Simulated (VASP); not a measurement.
An input for Quantum ESPRESSO's pw.x (written as the equivalent of a VASP run, and not itself run):

```
&CONTROL
  calculation = 'scf'
  pseudo_dir = './pseudo'
  outdir = './out'
  tprnfor = .true.
  tstress = .true.
/
&SYSTEM
  ibrav = 0
  nat = 3
  ntyp = 2
  ecutwfc = 84
  occupations = 'smearing'
  smearing = 'gaussian'
  degauss = 0.003675
  input_dft = 'pbe'
/
&ELECTRONS
  conv_thr = 7.3e-09
  electron_maxstep = 100
/
ATOMIC_SPECIES
  Hf 178.490 Hf.upf
  O 15.999 O.upf
CELL_PARAMETERS angstrom
     0.0000000    2.5108485    2.5362106
     2.5108485    0.0000000    2.5362106
     2.5108485    2.5108485    0.0000000
ATOMIC_POSITIONS crystal
  Hf   0.0000000  0.0000000  0.0000000
  O    0.2500000  0.2500000  0.2500000
  O    0.7500000  0.7500000  0.7500000
K_POINTS automatic
  8 8 8 0 0 0
```

### Question
Translate this input to VASP (INCAR, KPOINTS, POSCAR, choice of POTCAR).

### Answer
One answer among several that fit: 
**POSCAR**
```
HfO2
1
    0.0000000000     2.5108485391     2.5362106455
    2.5108485391     0.0000000000     2.5362106455
    2.5108485391     2.5108485391     0.0000000000
Hf O
1 2
Direct
  0.0000000000   0.0000000000   0.0000000000
  0.2500000000   0.2500000000   0.2500000000
  0.7500000000   0.7500000000   0.7500000000
```

**KPOINTS**
```
Automatic
0
gamma
8 8 8
```

**INCAR**
```
! general
SYSTEM  = HfO2
PREC    = Accurate
ENCUT   = 600   ! plane-wave cut-off (eV)
LREAL   = .FALSE.
LASPH   = .TRUE.   ! aspherical one-centre terms

! electronic loop
EDIFF   = 1E-7
NELM    = 100   ! most electronic steps
ALGO    = Normal   ! blocked Davidson
LMAXMIX = 6   ! l cut-off of mixed one-centre charges

! smearing
ISMEAR  = 0
SIGMA   = 0.05   ! width (eV)

! functional
GGA     = PE   ! PBE

! ions
ISIF    = 2   ! forces and stress, cell fixed

! output
LWAVE   = .FALSE.
LCHARG  = .FALSE.
```

POTCAR, in this order: Hf_pv O (PBE.64 set). Program: vasp_std.

Limits of the translation: the potentials are each code's own (VASP's PAW set, PseudoDojo norm-conserving files in pw.x), so ENCUT and ecutwfc are chosen apart and not converted; conv_thr bounds pw.x's estimated SCF error, while EDIFF bounds the energy change between steps.

The compound is HfO2 in the fluorite structure, the high-temperature cubic form, which is unstable at 0 K; the monoclinic form is the stable one. This cell was strained or had an atom moved on purpose.
